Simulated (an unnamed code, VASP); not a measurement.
# Ba6Al18Si19O71 (glassy 56SiO2-26Al2O3-18BaO (mol %)) in two plane-wave programs, part 2 of 2

One calculation is typed for both programs; each brings its own data sets. How far apart do they land? Of the first pair: The structure shown is the start of the unnamed-code relaxation below; VASP solves that cell, so the two are compared at the walk's first step.

VASP 6.6.1 and the unnamed code.

So far. Step 4 (Differences): The forces differ by 28 meV/Å r.m.s., which is 3.5 % of the r.m.s. force of 0.817 eV/Å (both taken over all components). Step 5 (unnamed code: relaxation, RPBE): This is the run of step 2 again, met here at its other cell.

## Step 6: VASP: single point, RPBE, relaxed cell, pair 2

Level of this step: RPBE; plane waves and PAW (Si, Al, Ba_sv, O) (VASP).

The same cell, functional and mesh now go to VASP, with its own data sets.

The input, INCAR:

```
SYSTEM = Ba6Al18Si19O71
PREC = Accurate
ENCUT = 600
EDIFF = 1E-06
NELM = 120
ISMEAR = 0
SIGMA = 0.01
LREAL = Auto
ALGO = Normal
GGA = RP
NBANDS = 400
LORBIT = 11
LWAVE = .FALSE.
LCHARG = .FALSE.
ISIF = 2
LASPH = .TRUE.
GGA_COMPAT = .FALSE.
EFERMI = MIDGAP
NCORE = 4
```

The input, POSCAR:

```
Ba6Al18Si19O71
1.0
   11.8882320000     -0.1369760000      0.1908240000
   -0.1369760000     11.7125870000     -0.3273840000
    0.1908240000     -0.3273840000     12.0418130000
Si Al Ba O
19 18 6 71
Direct
    0.4046900000      0.9472900000      0.1749300000
    0.1131200000      0.2635600000      0.6462000000
    0.2478300000      0.5076500000      0.6875700000
    0.6330600000      0.6884100000      0.1747100000
    0.0966500000      0.3782500000      0.0338500000
    0.8905900000      0.7219600000      0.4756200000
    0.3192900000      0.4064000000      0.2850800000
    0.1891000000      0.6401600000      0.0607100000
    0.2312900000      0.1441400000      0.2314100000
    0.9736800000      0.9209900000      0.7992500000
    0.5264400000      0.7588700000      0.7619700000
    0.8363500000      0.1956100000      0.4224200000
    0.8580400000      0.0748100000      0.9838200000
    0.1210300000      0.8235700000      0.5074500000
    0.6751600000      0.3212800000      0.8218200000
    0.6917600000      0.4403000000      0.2056500000
    0.4847400000      0.4988900000      0.8140600000
    0.4723800000      0.7869000000      0.3555500000
    0.2142300000      0.0617500000      0.7612000000
    0.3014300000      0.8390700000      0.6989200000
    0.9172200000      0.2965300000      0.8437300000
    0.2441200000      0.6589200000      0.3206600000
    0.5738700000      0.9814600000      0.4914700000
    0.6594900000      0.2150300000      0.5751000000
    0.5430800000      0.4286300000      0.4350600000
    0.8050600000      0.9426200000      0.3840600000
    0.4133800000      0.6404500000      0.5381100000
    0.1271000000      0.7146700000      0.8403600000
    0.2830300000      0.1960100000      0.9949300000
    0.6270300000      0.0978600000      0.2840500000
[... 78 atom lines left out ...]
    0.3838400000      0.6792400000      0.3913100000
    0.0884200000      0.9972500000      0.7601400000
    0.2505800000      0.8082500000      0.8379200000
    0.2099100000      0.1768700000      0.6865900000
    0.8700600000      0.8093400000      0.3735900000
    0.5936300000      0.7436300000      0.2994000000
```

The input, KPOINTS:

```
Automatic mesh
0
Gamma
1 1 1
0 0 0
```

The projector-augmented-wave data sets are Si, Al, Ba_sv and O (PBE family, release 64).

Started as:

```bash
$ mpirun -np 16 vasp_gam
```

Log:

```text
[banner, memory and clock lines left out]
running   16 mpi-ranks, on    1 nodes
[...]
[... a notice as in an earlier step ...]

 LDA part: xc-table for (Slater+PW92), standard interpolation
 POSCAR, INCAR and KPOINTS ok, starting setup
[...]
entering main loop
       N       E                     dE             d eps       ncg     rms          rms(c)
DAV:   1     0.608416321579E+04    0.60842E+04   -0.38194E+05   800   0.167E+03
DAV:   2    -0.357481444317E+03   -0.64416E+04   -0.62033E+04   984   0.377E+02
DAV:   3    -0.929664944203E+03   -0.57218E+03   -0.56813E+03   952   0.118E+02
DAV:   4    -0.945436624557E+03   -0.15772E+02   -0.15712E+02   984   0.193E+01
[...]
DAV:  18    -0.823644057579E+03    0.22019E-06   -0.19521E-05   920   0.852E-03    0.873E-03
DAV:  19    -0.823644056207E+03    0.13721E-05   -0.53976E-06   816   0.759E-03    0.331E-03
DAV:  20    -0.823644056617E+03   -0.40936E-06   -0.54980E-06   864   0.521E-03
   1 F= -.82364406E+03 E0= -.82364406E+03  d E =0.000000E+00
```

OUTCAR, selected parts (step 6):

```text
  Total       -3.0858373     -3.1349769     -3.8422880      0.0053487     -0.0164673     -0.3743644
  in kB       -2.9520010     -2.9990093     -3.6756435      0.0051167     -0.0157531     -0.3581278
  external PRESSURE =      -3.2088846 kB  Pullay stress =       0.0000000 kB

 POSITION                                       TOTAL-FORCE (eV/Angst)
 -----------------------------------------------------------------------------------
[...]
9.36436      8.25784      6.81586         0.030389      0.145286     -0.014745
     10.35706      1.57589     10.84824         0.021835      0.036540     -0.002918
      6.27401     11.17939      1.43960         0.033181     -0.019339      0.011744
      4.11102      0.59650      2.90757        -0.015126     -0.016656     -0.033084
      1.78774      8.60879      4.53685         0.028907     -0.011563      0.001372
      1.99366      6.54530      9.11936         0.004970      0.035346      0.015699
      7.80717      4.88020      4.02063        -0.046072     -0.001224      0.035763
      8.53476      6.62742      2.12461        -0.083594     -0.001455      0.047814
      9.59576      4.20305     10.04261         0.009476     -0.020941     -0.003392
      4.44595      5.25999      8.91213        -0.008842      0.035120     -0.008764
      7.62934      2.67351     11.28094         0.001579      0.061990      0.065287
     10.75249      2.86386      4.00037        -0.044328     -0.061923     -0.055290
      1.36815     11.08330      5.62048        -0.022272      0.000418     -0.012114
[...]
-----------------------------------------------------------------------------------
    total drift:                               -0.022105     -0.016138     -0.024528

  FREE ENERGIE OF THE ION-ELECTRON SYSTEM (eV)
  ---------------------------------------------------
  free  energy   TOTEN  =      -823.6440566167 eV

  energy  without entropy=     -823.6440566167  energy(sigma->0) =     -823.64405662

[... 1 part as in an earlier step ...]

[... 2 further parts left out ...]
[key lines of the parts left out:]
E-fermi :   3.6430
```

The run ends at a pressure of -0.32 GPa, with forces up to 0.20 eV/Å.

## Step 7: Side by side

What differs besides the data sets and the points named for the pairs above, as far as they apply: the cutoff is 420 eV in the unnamed code and 600 eV in VASP (PREC = Accurate, projectors in real space). Total energies have different zeros and are not compared.

Compared:

```
              quantity  unnamed  VASP  difference
        pressure (GPa)    0.01  -0.32       +0.33
gap on the k mesh (eV)   4.001  3.993      +0.008
```

Forces on 8 of the 114 atoms, those with the largest forces and the largest differences (eV/Å; atoms numbered as in POSCAR):

```
atom         unnamed x, y, z           VASP x, y, z
Ba39   0.005, -0.002, -0.002   0.047, -0.112, 0.087
Ba40   0.003, -0.003, -0.004  -0.049, 0.147, -0.037
Ba42   -0.009, 0.006, -0.003   -0.198, 0.033, 0.015
 O48  -0.003, -0.001, -0.001  0.064, -0.145, -0.048
 O63   0.000, -0.004, -0.002   0.030, 0.145, -0.015
 O77    0.002, -0.001, 0.000   0.089, 0.110, -0.043
 O83   0.009, -0.005, -0.004   0.139, 0.071, -0.069
 O97   0.016, -0.025, -0.004  -0.057, 0.127, -0.021
```

The forces differ by 38 meV/Å r.m.s., where the r.m.s. force is 0.004 eV/Å in the unnamed code and 0.037 eV/Å in VASP: the atoms lie near their places of rest in the unnamed code, so a percentage would say little (all taken over all components). A gap on the mesh is an upper bound, since the band edges may lie between its points.

## Step 8: Summary of results

```yaml
r_m_s_force_difference_single_point_rpbe_start_cell_pair_1: 3.5 % of the r.m.s. force
r_m_s_force_difference_single_point_rpbe_relaxed_cell_pair_2: 38 meV/Å
```

What this shows: The r.m.s. force difference is 38 meV/Å (single point, RPBE, relaxed cell, pair 2), beyond the 12 meV/Å picked in this series as the mark of a large difference. What causes the difference of the single point, RPBE, start cell, pair 1 pair stays open here. What causes the difference of the single point, RPBE, relaxed cell, pair 2 pair stays open here. Such differences can come from data sets, numerical settings and the points named under the comparisons, not from the functional's error against experiment.

[Lines on the potential files, build, host, timing and source positions are cut from VASP's logs without a mark.]

[Logs are printed without paths, hosts, clocks, repeated set-up lines and the standing remarks that a program may print on its own settings, such as how far it seeks lower states.]

[Hosts, paths, dates, database ids (printed as entryN), source tags and the programs' standing remarks are cut or masked in the printed files.]

[VASP runs that did not converge can be left out without a line of their own.]
